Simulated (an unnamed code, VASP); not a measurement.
# Mo in two plane-wave programs

Aim: how closely do two programs agree when they are given the same cell, functional and k mesh?

Main program and level: unnamed code; plane waves, with VASP 6.6.1 beside it; single point at RPBE.

## (1) Set-up

Symmetry: Im-3m, No. 229, cubic system. The conventional cell has a = 3.164 Å, b = 3.164 Å, c = 3.164 Å, α = 90.00°, β = 90.00°, γ = 90.00°. Nearest to Mo lie 8 Mo at 2.74 Å.

## (2) the unnamed code: single point, RPBE

The unnamed code runs on its default PAW (the set named soft_2) files.

With cell and atoms fixed, the geometry can't cause a difference; cores, projectors, grids and the points listed under the comparison can.

The input, input.yaml:

```yaml
crystal:
  lattice:
    - [-1.5821568192, 1.5821568192, 1.5821568192]
    - [1.5821568192, -1.5821568192, 1.5821568192]
    - [1.5821568192, 1.5821568192, -1.5821568192]
  atoms:
    - { symbol: Mo, position: [0.0, 0.0, 0.0] }
hamiltonian:
  xc: rpbe
  pseudopotentials: { kind: paw }
kpoints:
  mp_grid: { grid: [21, 21, 21] }
scf:
  occupations: { method: methfessel_paxton, width: 0.15 }
  n_extra_bands: 4
output:
  forces: true
  stress: true
  eigenvalues: true
```

The run is started by

```sh
> dft run input.yaml --threads 4 --pin off --max-ram 9216MiB --backend cpu --events-out ev --progress --plain --runs-dir out
```

Numbers of over 12 decimals in the logs are rounded to 6 here.

What it wrote:

```text
scf.n_extra_bands = 4 over 7 filled bands (N_el = 14.0): the run solves 11 bands
Engine: dft, aarch64-unknown-linux-gnu
Pseudopotentials: kind: paw
Pseudopotential: Mo, paw, valence charge 14, recommended cutoff 420 eV (normal), Mo.paw
Functional definition: RPBE
  parameter kappa = 0.804
  parameter beta = 0.066725
  exchange = rpbe_x(kappa = kappa, mu = beta*pi^2/3)
  correlation = pbe_c(beta = beta)
Crystal: 1 atoms, lattice volume = 15.842 Å³
Basis set: ecut = 420 eV, 321 PW (Γ), exchange–correlation on 40×40×40 points (8 copies of the dense FFT grid, shifted against one another)
Bands: 11, of which v1, the nominal top of the filled ones, is band 7 counted from 1 (6 counted from 0)
Symmetry: 48 space group operations
Space group: Im-3m (ITA 229), of the structure as read, at distance tolerance 2.5e-5 Å
k-points: 286 of 9261
Non-local potential: Mo, projectors of the file, l = 0: 3, l = 1: 2, l = 2: 2, l = 3: 1
PAW form: soft (Blöchl's): semilocal exchange-correlation on the pseudo side does not see the compensation charge
PAW frozen core: Mo, regenerated for the run's functional, and the local potential with it (the file was generated under x = pbe(κ = 0.804, μ = 0.219515), c = pbe(β = 0.066725))
PAW one-centre angular grid: Mo, 590 points (default); XC on 64 Gauss nodes
Initial density: superposition of atomic densities (neutral atoms: chi_scale 0, normalization atom), corrected by the library's trained network
Initial wavefunctions: pseudopotential atomic-orbital guess
Functional: x = rpbe, c = pbe(β = 0.066725)
SCF iter   1: F=—  HF=-4963.025620 eV  |F-HF|=—  |Δ(HF+E_count)|=         —  Δρ=2.58e-3  dr2=4.57e-4  ethr=1.77e-3  ⟨swp⟩=5.0  Hψ=17751  notcnv=0
preconditioner: auto → none  [metal: Δε(μ)=0.007 eV  Ē_g=8.215 eV  σ=0.150 eV  W_gap=0.04  n_scr=0 (ndim 8)  ℏωp=22.9 eV  f_vac=0.000  D(μ)=0.76/eV (n_scr^D=12)]
SCF iter   2: F=—  HF=-4963.025662 eV  |F-HF|=—  |Δ(HF+E_count)|=   4.23e-5  S|Δr|=    0.00e0  Δρ=1.27e-3  dr2=9.93e-5  ethr=3.26e-6  ⟨swp⟩=2.5  Hψ=6906  notcnv=0
SCF iter   3: F=—  HF=-4963.025704 eV  |F-HF|=—  |Δ(HF+E_count)|=   4.12e-5  S|Δr|=    0.00e0  Δρ=3.00e-4  dr2=1.19e-5  ethr=7.09e-7  ⟨swp⟩=2.0  Hψ=5145  notcnv=0
SCF iter   4: F=—  HF=-4963.025700 eV  |F-HF|=—  |Δ(HF+E_count)|=   3.86e-6  S|Δr|=    0.00e0  Δρ=6.32e-5  dr2=2.33e-7  ethr=8.52e-8  ⟨swp⟩=3.0  Hψ=5066  notcnv=0
SCF iter   5: F=-4963.025700 eV  HF=-4963.025700 eV  |F-HF|=7.72e-9  |Δ(HF+E_count)|=   6.21e-8  S|Δr|=    0.00e0  Δρ=2.39e-5  dr2=2.62e-8  ethr=7.14e-10  ⟨swp⟩=4.9  Hψ=13380  notcnv=0
SCF 1 converged in 5 iterations: F = -4963.025700 eV  dr2 = 2.62e-8
  greatest PAW one-centre occupation: 0.998 electrons in one spin orbital (limit 2), on the Mo atom at site 0 (counted from 0), in its partial waves of l = 0
SCF converged after 5 iterations
Stability not checked: this state was not tested for a lower state beside it, because cold or Methfessel-Paxton smearing, or corrected tetrahedra, fill the levels in a way that the test cannot read (fill_not_monotonic; see scf.lower_state_search)
Free energy (F): -4963.025700 eV
Harris-Foulkes:  -4963.025700 eV  (|F-HF|=7.72e-9)
Internal energy: -4963.025244 eV  (E = F + TS)
E sigma→0 (E₀):  -4963.025586 eV
Entropy (-TS):   -0.000455 eV (-0.455 meV/atom)
Fermi energy:    20.891411 eV
--- Per-component energies (eV) ---
  E_band       = -58.259336
  E_kinetic    = 440.479151
  E_local      = -792.508336  (includes V_loc(G=0)·N_el)
  E_nonlocal   = 141.590111
  E_hartree    = 262.059566
  E_xc         = -183.646366
  E_vxc        = -228.929121  (∫ρ·V_xc dr)
  E_paw        = -3207.946645  (= ΣΔE_a)
  E_vpaw       = -143.013010  (= ΣTr[D̂ρ^β])
  E_aug_tail   = 0.000046  (compensation charges beyond the density's cutoff)
  E_ewald      = -1622.961689
  E_core_change = -0.091083  (= ΣΔE_core)
  E_smearing   = -0.000455  (= −TS)
  E_closure    = -0.000000  (closes the sum)
  Σ components = -4963.025700   (vs F -4963.025700, Δ=0.00e0)
--- Forces (eV/Å), atoms counted from 1 ---
  atom   1  Mo    -0.00000000    -0.00000000    -0.00000000
  max |Σ_I F_I| component: 4.72e-32 eV/Å
--- Stress (GPa, compression-positive) ---
        2.521973      -0.000000      -0.000000
        0.000000       2.521973       0.000000
        0.000000       0.000000       2.521973
  P = ⅓ Tr σ = 2.5220 GPa (25.220 kbar)
--- Band table (eV; the first three rows and the last of 286) ---
  k-point 0: bands = [... 3 lower, -13.7305, 13.6850, 19.5171, 19.5171, 19.5171, 22.4975, 22.4975, 35.5236]
  k-point 1: bands = [... 3 lower, -13.7307, 13.7844, 19.4611, 19.5087, 19.6096, 22.4132, 22.4989, 35.5978]
  k-point 2: bands = [... 3 lower, -13.7314, 14.0722, 19.3026, 19.4736, 19.8846, 22.2102, 22.5060, 35.7879]
  k-point 285: bands = [... 3 lower, -14.6499, 15.5547, 15.5715, 24.5947, 24.5947, 24.7019, 29.6710, 30.0189]
```

Run time: 0.93 s. Hardware: 4 threads of Arm Neoverse V1, shared host; peak memory 0.32 GiB.

In the SCF lines HF is the Harris–Foulkes energy and dr2 the Hartree energy of the density residual, in eV; the loop may stop once dr2 is under the threshold and the program's other checks hold. Hψ counts applications of the Hamiltonian.

The run ends at a pressure of 2.52 GPa.

## (3) VASP: single point, RPBE

The same cell, functional, mesh and smearing now go to VASP, with its own data sets and cutoff.

Lines of VASP's logs that name or quote its potential files are left out.

The input, INCAR:

```
SYSTEM = Mo
PREC = Normal
ENCUT = 440
EDIFF = 1E-06
NELM = 120
ISMEAR = 1
SIGMA = 0.15
LREAL = .FALSE.
ALGO = Fast
GGA = RP
NBANDS = 9
LASPH = .TRUE.
LORBIT = 11
LWAVE = .FALSE.
LCHARG = .FALSE.
KPAR = 4
```

The input, POSCAR:

```
Mo
1.0
   -1.5821568192      1.5821568192      1.5821568192
    1.5821568192     -1.5821568192      1.5821568192
    1.5821568192      1.5821568192     -1.5821568192
Mo
1
Direct
    0.0000000000      0.0000000000      0.0000000000
```

The input, KPOINTS:

```
Automatic mesh
0
Gamma
21 21 21
0 0 0
```

The projector-augmented-wave data sets are Mo (PBE family, release 64).

The run is started by

```sh
> mpirun -np 4 vasp_std
```

What it wrote:

```text
[banner, memory and clock lines left out]
running    4 mpi-ranks, on    1 nodes
 distrk:  each k-point on    1 cores,    4 groups
 distr:  one band on    1 cores,    1 groups

 POSCAR found type information on POSCAR Mo
 POSCAR found :  1 types and       1 ions
|                                                                             |
|               ----> ADVICE to this user running VASP <----                  |
|                                                                             |
|     You enforced a specific xc type in the INCAR file but a different       |
|     [... a line on the potential file left out ...]
|     I HOPE YOU KNOW WHAT YOU ARE DOING!                                     |
|                                                                             |

 LDA part: xc-table for (Slater+PW92), standard interpolation
 POSCAR, INCAR and KPOINTS ok, starting setup
 FFT: planning ... GRIDC
 FFT: planning ... GRID_SOFT
 FFT: planning ... GRID
 WAVECAR not read
 entering main loop
       N       E                     dE             d eps       ncg     rms          rms(c)
DAV:   1     0.678776000568E+01    0.67878E+01   -0.26468E+03  5204   0.492E+02
DAV:   2    -0.108089498202E+02   -0.17597E+02   -0.16958E+02  5682   0.107E+02
DAV:   3    -0.110638296342E+02   -0.25488E+00   -0.25425E+00  5637   0.124E+01
DAV:   4    -0.110641573133E+02   -0.32768E-03   -0.32767E-03  5814   0.440E-01
DAV:   5    -0.110641576618E+02   -0.34846E-06   -0.34865E-06  5550   0.130E-02    0.131E+01
RMM:   6    -0.105239095038E+02    0.54025E+00   -0.27877E-01  5152   0.368E+00    0.493E+00
RMM:   7    -0.103717263617E+02    0.15218E+00   -0.23416E-01  5199   0.327E+00    0.941E-01
RMM:   8    -0.103700689745E+02    0.16574E-02   -0.13232E-02  5355   0.123E+00    0.234E-01
RMM:   9    -0.103699268772E+02    0.14210E-03   -0.15953E-03  5430   0.295E-01    0.793E-02
RMM:  10    -0.103698470577E+02    0.79820E-04   -0.22138E-04  5432   0.119E-01    0.409E-02
RMM:  11    -0.103698451892E+02    0.18685E-05   -0.85785E-06  5613   0.249E-02    0.211E-03
RMM:  12    -0.103698452727E+02   -0.83480E-07   -0.56730E-07  4130   0.468E-03
   1 F= -.10369845E+02 E0= -.10369726E+02  d E =-.359005E-03
```

Hardware: 4 MPI ranks of AMD EPYC 9R45 (Zen 5), shared host.

Parts of OUTCAR (step 3):

```text
ion  position               nearest neighbor table
   1  0.000  0.000  0.000-

  LATTYP: Found a body centered cubic cell.
 ALAT       =     3.1643136384

 Subroutine GETGRP returns: Found 48 space group operations
 (whereof 48 operations were pure point group operations)

The static configuration has the point symmetry O_h .

 Found    286 irreducible k-points:

   k-points           NKPTS =    286   k-points in BZ     NKDIM =    286   number of bands    NBANDS=      9

   dimension x,y,z NGX =    14 NGY =   14 NGZ =   14
   dimension x,y,z NGXF=    28 NGYF=   28 NGZF=   28

   ENCUT  =  440.0 eV  32.34 Ry    5.69 a.u.   4.69  4.69  4.69*2*pi/ulx,y,z

   NELECT =       6.0000    total number of electrons

 k-points in reciprocal lattice and weights: Automatic mesh
   0.00000000  0.00000000  0.00000000       0.000
   0.04761905  0.00000000  0.00000000       0.001
   0.09523810  0.00000000  0.00000000       0.001
   0.14285714  0.00000000  0.00000000       0.001
   0.19047619  0.00000000  0.00000000       0.001
   0.23809524  0.00000000  0.00000000       0.001
   0.28571429  0.00000000  0.00000000       0.001
   0.33333333  0.00000000  0.00000000       0.001
   0.38095238  0.00000000  0.00000000       0.001
[...]
-0.47619048 -0.47619048  0.42857143       0.001
  -0.47619048  0.47619048  0.47619048       0.001

 average (electrostatic) potential at core
       1 -36.9617

 E-fermi :   6.7954

 k-point     1 :       0.0000    0.0000    0.0000
  band No.  band energies     occupation
      1      -0.3864      2.00000
      2       5.3911      2.00000
      3       5.3911      2.00000
      4       5.3911      2.00000
      5       8.3547     -0.00000
      6       8.3547     -0.00000
      7      23.1022      0.00000
      8      23.1022      0.00000
      9      23.1022      0.00000

 k-point     2 :       0.0476    0.0000    0.0000
  band No.  band energies     occupation
      1      -0.2902      2.00000
      2       5.3366      2.00000
      3       5.3842      2.00000
      4       5.4848      2.00000
      5       8.2756     -0.00000
      6       8.3576     -0.00000
      7      23.1698      0.00000
      8      23.2648      0.00000
      9      23.2677      0.00000

 k-point     3 :       0.0952    0.0000    0.0000
  band No.  band energies     occupation
      1      -0.0108      2.00000
      2       5.1818      2.00000
      3       5.3541      2.00000
      4       5.7631      2.00000
      5       8.0831     -0.00000
      6       8.3686     -0.00000
      7      23.3339      0.00000
      8      23.6830      0.00000
      9      23.7419      0.00000

  Total       -0.0110441     -0.0110441     -0.0110441      0.0000000      0.0000000     -0.0000000
  in kB       -1.1169430     -1.1169430     -1.1169430      0.0000000      0.0000000     -0.0000000
  external PRESSURE =      -1.1169430 kB  Pullay stress =       0.0000000 kB

  energy-cutoff  :      440.00
  volume of cell :       15.84
      direct lattice vectors                 reciprocal lattice vectors
    -1.582156819  1.582156819  1.582156819     0.000000000  0.316024299  0.316024299
     1.582156819 -1.582156819  1.582156819     0.316024299  0.000000000  0.316024299
     1.582156819  1.582156819 -1.582156819     0.316024299  0.316024299  0.000000000

 POSITION                                       TOTAL-FORCE (eV/Angst)
 -----------------------------------------------------------------------------------
      0.00000      0.00000      0.00000         0.000000     -0.000000      0.000000
 -----------------------------------------------------------------------------------
    total drift:                               -0.000000      0.000000      0.000000

  FREE ENERGIE OF THE ION-ELECTRON SYSTEM (eV)
  ---------------------------------------------------
  free  energy   TOTEN  =       -10.3698452727 eV

  energy  without entropy=      -10.3694862678  energy(sigma->0) =      -10.36972560

 total charge
# of ion       s       p       d       tot
------------------------------------------
    1        0.521   0.548   4.285   5.353

[... 3 further parts left out ...]
```

The data set Mo keeps the semicore shell frozen, which is cheaper and a little less accurate.

## (4) Comparison

Known differences besides the PAW data sets themselves: the data sets hold 14 valence electrons in the unnamed code (default PAW (the set named soft_2) files) and 6 in VASP; the cutoff is 420 eV in the unnamed code and 440 eV in VASP (PREC = Normal); the unnamed code makes its cores anew for this functional, VASP keeps those of its PBE data sets. Total energies have different zeros and are not compared.

The two programs side by side:

```tsv
quantity	unnamed code	VASP	difference
pressure (GPa)	2.52	-0.11	+2.63
```

The unnamed code's pressure holds a Pulay correction of 0.06 GPa; VASP's holds none.

## (5) Further runs

The difference is large enough to ask for its cause, so further runs change the set-up of one program at a time, as the table lists.

```tsv
run	difference in pressure (GPa)
as above	2.6
cores kept as stored, as VASP does	2.6
The unnamed code's all-electron LAPW method	2.6
The unnamed code's larger PAW set (cutoff 640 eV)	2.6
norm-conserving potentials (cutoff 1088 eV)	2.5
```

Wall times of the further runs, in the table's order: the unnamed code 1.2 s, the unnamed code 8 s, the unnamed code 2.1 s and the unnamed code 2.7 s, on 4 threads of Arm Neoverse V1, shared host.

## (6) Outcome

| Item | Value |
| --- | --- |
| difference in pressure (single point, RPBE) | 2.6 GPa |

The difference in pressure is 2.6 GPa (single point, RPBE), beyond the 1 GPa picked in this series as the mark of a large difference. For single point, RPBE: no further run halves the difference in pressure; only the unnamed code's side was varied, and the unnamed code's runs with other potentials lie closer to each other than to VASP, which for this quantity points to VASP's side; this was not tested here. The all-electron run, which needs no data set, lies 2.6 GPa from VASP and 0.047 GPa from the unnamed code's PAW result, so it sides with the unnamed code. Differences of this kind measure data sets and numerical settings, not the functional's error against experiment.

[Lines on the potential files, build, host, timing and source positions are cut from VASP's logs without a mark.]

[Logs are printed without paths, hosts, clocks, repeated set-up lines and the standing remarks that a program may print on its own settings, such as how far it seeks lower states.]

[Hosts, paths, dates, database ids (printed as entryN), source tags and the programs' standing remarks are cut or masked in the printed files.]
